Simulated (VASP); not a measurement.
VASP runs on CsCl (caesium chloride structure with slightly displaced atoms, space group P1) share one base input (HSE06 screened hybrid, plane waves, VASP's PBE PAW potentials (set 64)) and change the settings named in each case.

### POSCAR
```
CsCl
1
    4.1437000000     0.0000000000     0.0000000000
    0.0000000000     4.1437000000     0.0000000000
    0.0000000000     0.0000000000     4.1437000000
Cs Cl
1 1
Direct
  0.0033460000   0.0020540000  -0.0029870000
  0.4966540000   0.4979460000   0.5029870000
```

**INCAR**
```
! general
SYSTEM  =CsCl
PREC    =Accurate
ENCUT   =300
LREAL   =.FALSE.
LASPH   =.TRUE.
ISYM    =3

! electronic loop
EDIFF   =1E-6
NELM    =100
ALGO    =Normal
LMAXMIX =4

! smearing
ISMEAR  =0
SIGMA   =0.01

! functional
GGA     =PE
LHFCALC =.TRUE.
AEXX    =0.25
HFSCREEN=0.2
PRECFOCK=Fast

! ions
ISIF    =2

! output
LWAVE   =.FALSE.
LCHARG  =.FALSE.
```

File KPOINTS:
```
K-points
0
G
 4 4 4
```

POTCAR, in this order: Cs_sv Cl (PBE.64 set). Program: vasp_std.

| change | E(σ→0) (eV/atom) | pressure (GPa) | largest force (eV/Å) |
|---|---|---|---|
| base run | -3.8200 | 0.22 | 0.032 |
| AEXX removed, HFSCREEN removed, ISYM removed, LHFCALC removed, PRECFOCK removed | -3.2659 | 0.60 | 0.032 |
| HFRCUT = -1, HFSCREEN removed | -4.0694 | 0.13 | 0.032 |
| KPOINTS 1×1×1 Γ-centred mesh | … | … | … |
| KPOINTS 2×2×2 Γ-centred mesh | … | … | … |
| KPOINTS 3×3×3 Γ-centred mesh | -3.8191 | 0.24 | 0.032 |
| KPOINTS 5×5×5 Γ-centred mesh | -3.8202 | 0.21 | 0.032 |
| ENCUT = 345 | -3.8210 | 0.38 | 0.032 |
| ENCUT = 210 | -3.8217 | -3.35 | 0.034 |
| KPOINTS 3×3×3 Γ-centred mesh | -3.8191 | 0.24 | 0.032 |
| EDIFF = 1E-03 | -3.8200 | 0.07 | 0.032 |

Question: Some entries are withheld; supply them.

Answer: 
- KPOINTS 1×1×1 Γ-centred mesh, E(σ→0) (eV/atom): -2.2985
- KPOINTS 1×1×1 Γ-centred mesh, pressure (GPa): 17.39
- KPOINTS 1×1×1 Γ-centred mesh, largest force (eV/Å): 0.104
- KPOINTS 2×2×2 Γ-centred mesh, E(σ→0) (eV/atom): -3.7947
- KPOINTS 2×2×2 Γ-centred mesh, pressure (GPa): 0.73
- KPOINTS 2×2×2 Γ-centred mesh, largest force (eV/Å): 0.020

Energies of different potentials or functionals have different zeros.

The structure comes from a computed database's CsCl entry; how it stands against other phases isn't given here. The cell was not relaxed at this level, its atoms were moved at random.
